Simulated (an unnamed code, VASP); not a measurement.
## Cross-check of ZrSnSe2S2 (1T-ZrSSe under 1T-SnSSe, AA') between VASP and the unnamed code

Aim: how closely do two programs agree when they are given the same cell, functional and k mesh? The cell is taken from a series of runs on this material, whose earlier steps may have relaxed, scaled, displaced or heated it; both programs get it as it stands.

Method: plane waves, with VASP 6.6.1 beside it; PBE with D3(BJ), in the unnamed code.

## 1. Starting point

The cell holds 6 atoms: 2 Se, 1 Zr, 2 S and 1 Sn. Cell: a = 3.719 Å, b = 3.719 Å, c = 27.026 Å, α = 90.0°, β = 90.0°, γ = 120.0°. Vacuum lies along c.

## 2. VASP: single point, PBE with D3(BJ)

A single point takes one fixed geometry, so differences don't come from the geometry; what else differs is listed under the comparison.

Lines of VASP's logs that name or quote its potential files are left out.

The input, INCAR:

```
SYSTEM = ZrSnSe2S2
PREC = Accurate
ENCUT = 400
EDIFF = 1E-06
NELM = 120
ISMEAR = -1
SIGMA = 0.02585
LREAL = .FALSE.
ALGO = Normal
GGA = PE
IVDW = 12
NBANDS = 31
LASPH = .TRUE.
LORBIT = 11
LWAVE = .FALSE.
LCHARG = .FALSE.
ISIF = 2
LDIPOL = .TRUE.
IDIPOL = 3
DIPOL = 0.5 0.5 0.501
LVHAR = .TRUE.
GGA_COMPAT = .FALSE.
EFERMI = MIDGAP
NELMDL = -8
KPAR = 2
```

The input, POSCAR:

```
ZrSnSe2S2
1.0
    3.7193133750      0.0000000000      0.0000000000
   -1.8596566875      3.2210198674      0.0000000000
    0.0000000000      0.0000000000     27.0264526801
Se Zr S Sn
2 1 2 1
Direct
    0.6666666667      0.3333333333      0.3330070767
    0.6666666667      0.3333333333      0.5524136096
    0.0000000000      0.0000000000      0.3936431731
    0.3333333333      0.6666666667      0.4451008350
    0.0000000000      0.0000000000      0.6669929233
    0.3333333333      0.6666666667      0.6126097163
```

The input, KPOINTS:

```
Automatic mesh
0
Gamma
12 12 1
0 0 0
```

PAW data sets: Se, Zr_sv, S and Sn_d (PBE family, release 64).

Launch:

```bash
> mpirun -np 2 vasp_std
```

Numbers of over 12 decimals in the logs are rounded to 6 here.

Output:

```text
[banner, memory and clock lines left out]
running    2 mpi-ranks, on    1 nodes
 distrk:  each k-point on    1 cores,    2 groups
 distr:  one band on    1 cores,    1 groups

 POSCAR found type information on POSCAR SeZrS Sn
 POSCAR found :  4 types and       6 ions
 LDA part: xc-table for (Slater+PW92), standard interpolation
 POSCAR, INCAR and KPOINTS ok, starting setup
 FFT: planning ... GRIDC
 FFT: planning ... GRID_SOFT
 FFT: planning ... GRID
 WAVECAR not read
 entering main loop
       N       E                     dE             d eps       ncg     rms          rms(c)
DAV:   1     0.430953268326E+03    0.43095E+03   -0.19355E+04  1314   0.117E+03
DAV:   2     0.147726474106E+02   -0.41618E+03   -0.40747E+03  1550   0.310E+02
DAV:   3    -0.321666429113E+02   -0.46939E+02   -0.46561E+02  1659   0.119E+02
DAV:   4    -0.350013294862E+02   -0.28347E+01   -0.28254E+01  2022   0.260E+01
DAV:   5    -0.351945168711E+02   -0.19319E+00   -0.19317E+00  1807   0.359E+00
DAV:   6    -0.351967406259E+02   -0.22238E-02   -0.22237E-02  1758   0.595E-01
DAV:   7    -0.351968370186E+02   -0.96393E-04   -0.96392E-04  1839   0.114E-01
DAV:   8    -0.351968419269E+02   -0.49083E-05   -0.49084E-05  1966   0.211E-02    0.161E+01
DAV:   9    -0.330042231594E+02    0.21926E+01   -0.66272E+00  1339   0.141E+01    0.808E+00
DAV:  10    -0.329384655337E+02    0.65758E-01   -0.10158E+00  1776   0.462E+00    0.319E+00
DAV:  11    -0.329460939594E+02   -0.76284E-02   -0.12844E-01  1525   0.187E+00    0.101E+00
DAV:  12    -0.329447085945E+02    0.13854E-02   -0.20296E-02  1612   0.845E-01    0.409E-01
DAV:  13    -0.329444820988E+02    0.22650E-03   -0.28446E-03  1758   0.335E-01    0.141E-01
DAV:  14    -0.329443797550E+02    0.10234E-03   -0.51199E-04  1629   0.108E-01    0.606E-02
[...]
DAV:  21    -0.329445174592E+02   -0.96866E-05   -0.10125E-06  1084   0.320E-03    0.139E-03
DAV:  22    -0.329445381180E+02   -0.20659E-04   -0.93282E-07  1011   0.297E-03    0.119E-03
DAV:  23    -0.329445417255E+02   -0.36075E-05   -0.20373E-07  1013   0.165E-03    0.795E-04
DAV:  24    -0.329445484764E+02   -0.67509E-05   -0.20568E-07   972   0.160E-03    0.417E-04
DAV:  25    -0.329445523579E+02   -0.38815E-05   -0.18214E-07   978   0.109E-03    0.236E-04
DAV:  26    -0.329445538914E+02   -0.15335E-05   -0.47224E-08   953   0.674E-04    0.190E-04
DAV:  27    -0.329445549869E+02   -0.10955E-05   -0.48492E-08   946   0.637E-04    0.808E-05
DAV:  28    -0.329445555513E+02   -0.56437E-06   -0.24097E-08   946   0.475E-04
   1 F= -.34772897E+02 E0= -.34772897E+02  d E =-.599583E-07
```

From OUTCAR (step 2):

```text
ion  position               nearest neighbor table
   1  0.667  0.333  0.333-   3 2.70   3 2.70   3 2.70
   2  0.667  0.333  0.552-   6 2.69   6 2.69   6 2.69
   3  0.000  0.000  0.394-   4 2.56   4 2.56   4 2.56   1 2.70   1 2.70   1 2.70
   4  0.333  0.667  0.445-   3 2.56   3 2.56   3 2.56
   5  0.000  0.000  0.667-   6 2.60   6 2.60   6 2.60
   6  0.333  0.667  0.613-   5 2.60   5 2.60   5 2.60   2 2.69   2 2.69   2 2.69

  LATTYP: Found a hexagonal cell.
 ALAT       =     3.7193133750
 C/A-ratio  =     7.2665166807

 Subroutine GETGRP returns: Found  6 space group operations
 (whereof  6 operations were pure point group operations)

The static configuration has the point symmetry C_3v.

 Found     19 irreducible k-points:

   k-points           NKPTS =     19   k-points in BZ     NKDIM =     19   number of bands    NBANDS=     31

   dimension x,y,z NGX =    24 NGY =   24 NGZ =  180
   dimension x,y,z NGXF=    48 NGYF=   48 NGZF=  360

   ENCUT  =  400.0 eV  29.40 Ry    5.42 a.u.   6.07  6.07 44.07*2*pi/ulx,y,z

   NELECT =      50.0000    total number of electrons

 k-points in reciprocal lattice and weights: Automatic mesh
   0.00000000  0.00000000  0.00000000       0.007
   0.08333333 -0.00000000  0.00000000       0.042
   0.16666667 -0.00000000  0.00000000       0.042
   0.25000000  0.00000000  0.00000000       0.042
   0.33333333 -0.00000000  0.00000000       0.042
   0.41666667  0.00000000  0.00000000       0.042
   0.50000000  0.00000000  0.00000000       0.021
   0.08333333  0.08333333  0.00000000       0.042
   0.16666667  0.08333333  0.00000000       0.083
[...]
0.33333333  0.25000000  0.00000000       0.083
   0.33333333  0.33333333  0.00000000       0.014

 dipolmoment           0.000000      0.000000      0.014059 electrons x Angstroem

 average (electrostatic) potential at core
       1 -58.5197       2 -58.7987       3 -85.4672       4 -92.1857       5 -92.2267
       6-108.2083

 E-fermi :  -0.8962

 k-point     1 :       0.0000    0.0000    0.0000
  band No.  band energies     occupation
    ...
     21      -2.0623      2.00000
     22      -1.4367      2.00000
     23      -1.4367      2.00000
     24      -1.2261      1.99999
     25      -1.2261      1.99999
     26       0.0273      0.00000
     27       0.0273      0.00000
     28       0.4314      0.00000
     29       0.9739      0.00000
     30       2.0219      0.00000
    ...

 k-point     2 :       0.0833   -0.0000    0.0000
  band No.  band energies     occupation
    ...
     21      -2.1423      2.00000
     22      -1.7894      2.00000
     23      -1.6766      2.00000
     24      -1.5261      2.00000
     25      -1.3857      2.00000
     26       0.1022      0.00000
     27       0.2976      0.00000
     28       0.6946      0.00000
     29       1.1394      0.00000
     30       2.4304      0.00000
    ...

 k-point     3 :       0.1667   -0.0000    0.0000
  band No.  band energies     occupation
    ...
     21      -2.7065      2.00000
     22      -2.5993      2.00000
     23      -1.8731      2.00000
     24      -1.7419      2.00000
     25      -1.4956      2.00000
     26       0.0132      0.00000
     27       0.7748      0.00000
     28       0.9547      0.00000
     29       1.2837      0.00000
     30       2.6090      0.00000
    ...

 Edisp (eV)   -1.82834

  Total      -0.03595    -0.03595    -0.00238    -0.00000    -0.00000     0.00000
  in kB      -0.17788    -0.17788    -0.01178    -0.00000    -0.00000     0.00000
  external pressure =       -0.12 kB  Pullay stress =        0.00 kB

  energy-cutoff  :      400.00
  volume of cell :      323.78
      direct lattice vectors                 reciprocal lattice vectors
     3.719313375  0.000000000  0.000000000     0.268866831  0.155230337  0.000000000
    -1.859656688  3.221019867  0.000000000     0.000000000  0.310460674  0.000000000
     0.000000000  0.000000000 27.026452680     0.000000000  0.000000000  0.037000786

 POSITION                                       TOTAL-FORCE (eV/Angst)
 -----------------------------------------------------------------------------------
      1.85966      1.07367      9.00000        -0.000000      0.000000     -0.017947
      1.85966      1.07367     14.92978         0.000000      0.000000     -0.012190
      0.00000      0.00000     10.63878         0.000000      0.000000      0.007019
     -0.00000      2.14735     12.02950         0.000000      0.000000      0.008752
      0.00000      0.00000     18.02645        -0.000000     -0.000000      0.002467
     -0.00000      2.14735     16.55667         0.000000      0.000000      0.011899
 -----------------------------------------------------------------------------------
    total drift:                               -0.000000     -0.000000     -0.000544

  FREE ENERGIE OF THE ION-ELECTRON SYSTEM (eV)
  ---------------------------------------------------
  free  energy   TOTEN  =       -34.7728973427 eV

  energy  without entropy=      -34.7728972828  energy(sigma->0) =      -34.77289731

 vacuum level on the upper side and lower side of the slab         4.842         4.630

 total charge
# of ion       s       p       d       tot
------------------------------------------
    1        1.464   2.394   0.027   3.885
    2        1.486   2.323   0.030   3.839
    3        2.170   6.015   1.456   9.641
    4        1.345   2.416   0.000   3.761
    5        1.365   2.321   0.000   3.686
    6        1.039   1.024  10.119  12.183
--------------------------------------------------
tot          8.869  16.494  11.632  36.994

[... 3 further parts left out ...]
```

## 3. The unnamed code: single point, PBE with D3(BJ)

The unnamed code runs on its default PAW (the set named soft_2) files.

The same cell, functional, mesh and smearing now go to the unnamed code, which takes its cutoff from its data sets.

The input, input.yaml:

```yaml
crystal:
  lattice:
    - [3.719313375, 0.0, 0.0]
    - [-1.8596566875, 3.2210198674, 0.0]
    - [0.0, 0.0, 27.0264526801]
  atoms:
    - { symbol: Se, position: [0.6666666667, 0.3333333333, 0.3330070767] }
    - { symbol: Zr, position: [0.0, 0.0, 0.3936431731] }
    - { symbol: S, position: [0.3333333333, 0.6666666667, 0.445100835] }
    - { symbol: Se, position: [0.6666666667, 0.3333333333, 0.5524136096] }
    - { symbol: Sn, position: [0.3333333333, 0.6666666667, 0.6126097163] }
    - { symbol: S, position: [0.0, 0.0, 0.6669929233] }
kpoints:
  mp_grid: { grid: [12, 12, 1] }
  band_path:
    path: [[0, 0, 0], [0.5, 0, 0], [0.33333333, 0.33333333, 0], [0, 0, 0]]
    npoints: 16
hamiltonian:
  xc: pbe
  dispersion: d3bj
scf:
  occupations: { method: fermi_dirac, width: 0.02585 }
  convergence: { dr2_threshold: 1.0e-10 }
efield:
  axis: 3
  dipole_correction: true
  ramp_position: 0.97
  ramp_width: 0.06
  amplitude: 0
output:
  dos: { projected: true, e_range: [-6, 5] }
  write_potential: true
  write_density: true
  volumetric_format: npy
  elf: true
```

Launch:

```bash
> dft run input.yaml --threads 2 --pin off --max-ram 3072MiB --backend cpu --events-out ev --progress --plain --runs-dir out
```

Output:

```text
Engine: dft, x86_64-unknown-linux-gnu
Pseudopotentials: kind: paw
Pseudopotential: Se, paw, valence charge 16, recommended cutoff 420 eV (normal), Se.paw
Pseudopotential: Zr, paw, valence charge 12, recommended cutoff 420 eV (normal), Zr.paw
Pseudopotential: S, paw, valence charge 6, recommended cutoff 420 eV (normal), S.paw
Pseudopotential: Sn, paw, valence charge 14, recommended cutoff 420 eV (normal), Sn.paw
Functional definition: PBE
  parameter kappa = 0.804
  parameter beta = 0.066725
  exchange = pbe_x(kappa = kappa, mu = beta*pi^2/3)
  correlation = pbe_c(beta = beta)
Crystal: 6 atoms, lattice volume = 323.776 Å³
Basis set: ecut = 420 eV, 6355 PW (Γ)
Bands: 42, of which v1, the nominal top of the filled ones, is band 35 counted from 1 (34 counted from 0)
Symmetry: 6 space group operations
Space group: P3m1 (ITA 156), of the structure as read, at distance tolerance 6.9e-5 Å
k-points: 19 of 144 (time reversal used)
Non-local potential: Se, projectors of the file, l = 0: 2, l = 1: 2, l = 2: 3, l = 3: 1
Non-local potential: Zr, projectors of the file, l = 0: 3, l = 1: 2, l = 2: 2, l = 3: 2
Non-local potential: S, projectors of the file, l = 0: 2, l = 1: 2, l = 2: 2
Non-local potential: Sn, projectors of the file, l = 0: 2, l = 1: 2, l = 2: 2, l = 3: 2
PAW form: soft (Blöchl's): semilocal exchange-correlation on the pseudo side does not see the compensation charge
PAW one-centre angular grid: Se, 590 points (default); XC on 64 Gauss nodes
PAW one-centre angular grid: Zr, 590 points (default); XC on 64 Gauss nodes
PAW one-centre angular grid: S, 110 points (default); XC on 64 Gauss nodes
PAW one-centre angular grid: Sn, 590 points (default); XC on 64 Gauss nodes
Initial density: superposition of atomic densities (neutral atoms: chi_scale 0, normalization atom), corrected by the library's trained network
Initial wavefunctions: pseudopotential atomic-orbital guess
Functional: x = pbe(κ = 0.804, μ = 0.219515), c = pbe(β = 0.066725)
SCF iter   1: F=—  HF=-22957.513375 eV  |F-HF|=—  |Δ(HF+E_count)|=         —  Δρ=1.26e-3  dr2=2.35e-2  ethr=1.77e-3  p=-0.025 e·Å  D=-1.42e-2 V/Å  ΔV_dip=0.38 eV  dr2_dipole=6.02e-3  V_vac-E_F(+/−)=5.79/5.40 eV  ⟨swp⟩=11.3  Hψ=3667  notcnv=0
efield: sawtooth ramp at fractional position 0.9700 (set: `efield.ramp_position`, or a place that a band, a saddle search or an elastic batch's reference lends), width 0.0600; the density the first Hamiltonian is built on has a dipole p = -0.025 e·Å; the dipole correction subtracts the counter field D = -1.42e-2 V/Å, which shifts the + side's vacuum level by +0.38 eV against the − side's; the planar-averaged density in the ramp window peaks in size at 1.1e-5 e/Å³
preconditioner: auto → Resta (q_TF=auto, 2.114 Å⁻¹)  ε∞=3.0  [insulator: Δε(μ)=0.707 eV  Ē_g=8.228 eV  σ=0.026 eV  W_gap=1.00  n_scr=60 (ndim 8)  ℏωp=11.7 eV  f_vac=0.551  D(μ)=0.00/eV (n_scr^D=0)  ε∞_Penn≈3.0  vacuum switching on, ρ_ref=4.9e-3 e/Å³]
SCF iter   2: F=—  HF=-22957.511168 eV  |F-HF|=—  |Δ(HF+E_count)|=   2.21e-3  Δρ=9.68e-4  dr2=1.67e-2  ethr=3.35e-5  p=-0.001 e·Å  D=-3.75e-4 V/Å  ΔV_dip=0.01 eV  dr2_dipole=7.32e-3  V_vac-E_F(+/−)=5.60/5.59 eV  ⟨swp⟩=3.1  Hψ=1556  notcnv=0  defer=47
SCF iter   3: F=—  HF=-22957.509058 eV  |F-HF|=—  |Δ(HF+E_count)|=   2.11e-3  Δρ=4.40e-4  dr2=6.34e-4  ethr=2.38e-5  p=-0.015 e·Å  D=-8.49e-3 V/Å  ΔV_dip=0.23 eV  dr2_dipole=2.21e-6  V_vac-E_F(+/−)=5.73/5.50 eV  ⟨swp⟩=2.0  Hψ=978  notcnv=0  defer=47
SCF iter   4: F=—  HF=-22957.509735 eV  |F-HF|=—  |Δ(HF+E_count)|=   6.77e-4  Δρ=1.28e-4  dr2=1.25e-4  ethr=9.06e-7  p=-0.016 e·Å  D=-8.71e-3 V/Å  ΔV_dip=0.24 eV  dr2_dipole=1.81e-7  V_vac-E_F(+/−)=5.75/5.51 eV  ⟨swp⟩=2.0  Hψ=1050  notcnv=0  defer=47
SCF iter   5: F=—  HF=-22957.509763 eV  |F-HF|=—  |Δ(HF+E_count)|=   2.80e-5  Δρ=4.94e-5  dr2=2.06e-5  ethr=1.78e-7  p=-0.016 e·Å  D=-8.93e-3 V/Å  ΔV_dip=0.24 eV  dr2_dipole=1.04e-6  V_vac-E_F(+/−)=5.76/5.52 eV  ⟨swp⟩=2.0  Hψ=953  notcnv=0  defer=47
SCF iter   6: F=—  HF=-22957.509760 eV  |F-HF|=—  |Δ(HF+E_count)|=   2.91e-6  Δρ=2.57e-5  dr2=7.83e-6  ethr=2.94e-8  p=-0.016 e·Å  D=-8.79e-3 V/Å  ΔV_dip=0.24 eV  dr2_dipole=4.61e-7  V_vac-E_F(+/−)=5.76/5.52 eV  ⟨swp⟩=2.1  Hψ=1042  notcnv=0  defer=47
SCF iter   7: F=—  HF=-22957.509762 eV  |F-HF|=—  |Δ(HF+E_count)|=   2.16e-6  Δρ=1.09e-5  dr2=9.45e-7  ethr=1.12e-8  p=-0.016 e·Å  D=-8.85e-3 V/Å  ΔV_dip=0.24 eV  dr2_dipole=3.36e-9  V_vac-E_F(+/−)=5.76/5.52 eV  ⟨swp⟩=2.0  Hψ=915  notcnv=0  defer=47
SCF iter   8: F=—  HF=-22957.509874 eV  |F-HF|=—  |Δ(HF+E_count)|=   1.12e-4  Δρ=5.19e-6  dr2=1.13e-7  ethr=1.35e-9  p=-0.016 e·Å  D=-8.85e-3 V/Å  ΔV_dip=0.24 eV  dr2_dipole=9.96e-10  V_vac-E_F(+/−)=5.76/5.52 eV  ⟨swp⟩=2.0  Hψ=945  notcnv=0  defer=47
SCF iter   9: F=—  HF=-22957.509874 eV  |F-HF|=—  |Δ(HF+E_count)|=   1.66e-7  Δρ=1.34e-6  dr2=1.00e-8  ethr=1.62e-10  p=-0.016 e·Å  D=-8.85e-3 V/Å  ΔV_dip=0.24 eV  dr2_dipole=3.70e-12  V_vac-E_F(+/−)=5.76/5.52 eV  ⟨swp⟩=2.0  Hψ=1053  notcnv=0  defer=47
SCF iter  10: F=—  HF=-22957.509874 eV  |F-HF|=—  |Δ(HF+E_count)|=   1.05e-8  Δρ=3.27e-7  dr2=4.59e-10  ethr=1.44e-11  p=-0.016 e·Å  D=-8.85e-3 V/Å  ΔV_dip=0.24 eV  dr2_dipole=1.87e-11  V_vac-E_F(+/−)=5.76/5.52 eV  ⟨swp⟩=2.5  Hψ=1220  notcnv=0  defer=47
SCF iter  11: F=—  HF=-22957.509874 eV  |F-HF|=—  |Δ(HF+E_count)|=  6.15e-10  Δρ=1.41e-7  dr2=1.95e-10  ethr=1.00e-12  p=-0.016 e·Å  D=-8.85e-3 V/Å  ΔV_dip=0.24 eV  dr2_dipole=4.85e-11  V_vac-E_F(+/−)=5.76/5.52 eV  ⟨swp⟩=10.6  Hψ=2620  notcnv=0
SCF iter  12: F=-22957.509874 eV  HF=-22957.509874 eV  |F-HF|=2.55e-11  |Δ(HF+E_count)|=  3.64e-11  Δρ=5.29e-8  dr2=4.34e-11  ethr=1.00e-12  p=-0.016 e·Å  D=-8.84e-3 V/Å  ΔV_dip=0.24 eV  dr2_dipole=1.61e-11  V_vac-E_F(+/−)=5.76/5.52 eV  ⟨swp⟩=2.9  Hψ=1575  notcnv=0
SCF 1 converged in 12 iterations: F = -22957.509874 eV  dr2 = 4.34e-11
  greatest PAW one-centre occupation: 1.000 electrons in one spin orbital (limit 2), on the Se atom at site 3 (counted from 0), in its partial waves of l = 2
NSCF: frozen V_eff on 49 k-points
efield: sawtooth ramp at fractional position 0.9700 (kept from the solve that this one continues, or follows in the run), width 0.0600; the density the first Hamiltonian is built on has a dipole p = -0.016 e·Å; the dipole correction subtracts the counter field D = -8.84e-3 V/Å, which shifts the + side's vacuum level by +0.24 eV against the − side's; the planar-averaged density in the ramp window peaks in size at 9.8e-6 e/Å³
WARN: The output density's exchange-correlation potential varies sharply where the density is thin. Do not read a vacuum level from v_tot or v_xc, or from such a field of the output density. On a cell that repeats whose density bears no net charge and no dipole along the vacuum's axis use v_es (v_loc + v_h of the components); under efield.dipole_correction with no amplitude use v_es + v_field, which holds any externa [...]
SCF converged after 12 iterations
Free energy (F): -22957.509874 eV
Harris-Foulkes:  -22957.509874 eV  (|F-HF|=2.55e-11)
Internal energy: -22957.509874 eV  (E = F + TS)
E sigma→0 (E₀):  -22957.509874 eV
Entropy (-TS):   -0.000000 eV (-0.000 meV/atom)
Fermi energy:    0.545525 eV
Dipole field:    D = -0.008848 V/Å  (p = -0.015832 e·Å, saw-weighted, corrected)
Work function:   Φ+ = 5.7638 eV   Φ− = 5.5247 eV
Levels:          The Fermi level and band energies are counted from a zero that moves with the ramp; work functions are not
--- Per-component energies (eV) ---
  E_band       = -1557.437468
  E_kinetic    = 971.031334
  E_local      = -64963.938623  (includes V_loc(G=0)·N_el)
  E_nonlocal   = -1087.462030
  E_hartree    = 32097.720495
  E_xc         = -946.188160
  E_vxc        = -657.680500  (∫ρ·V_xc dr)
  E_paw        = -12118.016611  (= ΣΔE_a)
  E_vpaw       = -14.621810  (= ΣTr[D̂ρ^β])
  E_aug_tail   = -0.001168  (compensation charges beyond the density's cutoff)
  E_efield     = 0.000070  (sawtooth field / dipole correction)
  E_vefield    = -0.205626  (∫n·V_field dr)
  E_ewald      = 23091.173398
  E_disp       = -1.828580  (pairwise vdW)
  E_smearing   = -0.000000  (= −TS)
  E_closure    = -0.000000  (closes the sum)
  Σ components = -22957.509874   (vs F -22957.509874, Δ=0.00e0)
--- Band table (eV; the first three rows and the last of 19) ---
  k-point 0: bands = [... 31 lower, 0.0084, 0.0084, 0.2144, 0.2144, 1.4662, 1.4662, 1.8733, 2.4180, ... 3 higher]
  k-point 1: bands = [... 31 lower, -0.3461, -0.2348, -0.0839, 0.0582, 1.5413, 1.7362, 2.1369, 2.5833, ... 3 higher]
  k-point 2: bands = [... 31 lower, -1.1514, -0.4324, -0.3005, -0.0492, 1.4532, 2.2129, 2.4010, 2.7245, ... 3 higher]
  k-point 18: bands = [... 31 lower, -1.7873, -1.7775, -1.0540, -0.9338, 2.0118, 2.1982, 2.7112, 3.0136, ... 3 higher]
```

Wall time 75 s (2 threads of Intel Xeon at 2.50GHz (Skylake/Cascade Lake), shared host); peak memory 0.82 GiB.

The column dr2 measures how far the density is from self-consistency, as an energy; F and HF (Harris–Foulkes) agree once it is small.

## 4. Comparison

Known differences besides the potentials themselves: the data sets hold 70 valence electrons in the unnamed code (on its default PAW (the set named soft_2) files) and 50 in VASP; the cutoff is 420 eV in the unnamed code and 400 eV in VASP. Total energies have different zeros and are not compared.

Compared:

```
              quantity  unnamed  VASP  difference
gap on the k mesh (eV)   0.681  0.678      +0.002
```

A gap on the mesh is an upper bound, since the band edges may lie between its points. Where the cell holds vacuum, a pressure given here is an average over it and none of the material.

## 5. What came out

| Item | Value |
| --- | --- |
| difference in gap on the k mesh (single point, PBE with D3(BJ)) | 0.0023 eV |

In words: The difference in gap on the k mesh is 0.0023 eV (single point, PBE with D3(BJ)), within the 0.08 eV picked in this series as the mark of a large difference. The data sets hold unlike numbers of valence electrons (70 in the unnamed code and 50 in VASP), so part of the differences may come from the potentials. Such differences can come from data sets, numerical settings and the points named under the comparisons, not from the functional's error against experiment.

[Lines on the potential files, build, host, timing and source positions are cut from VASP's logs without a mark.]

[Logs are printed without paths, hosts, clocks, repeated set-up lines and the standing remarks that a program may print on its own settings, such as how far it seeks lower states.]

[Hosts, paths, dates, database ids (printed as entryN), source tags and the programs' standing remarks are cut or masked in the printed files.]

[VASP runs that did not converge can be left out without a line of their own.]
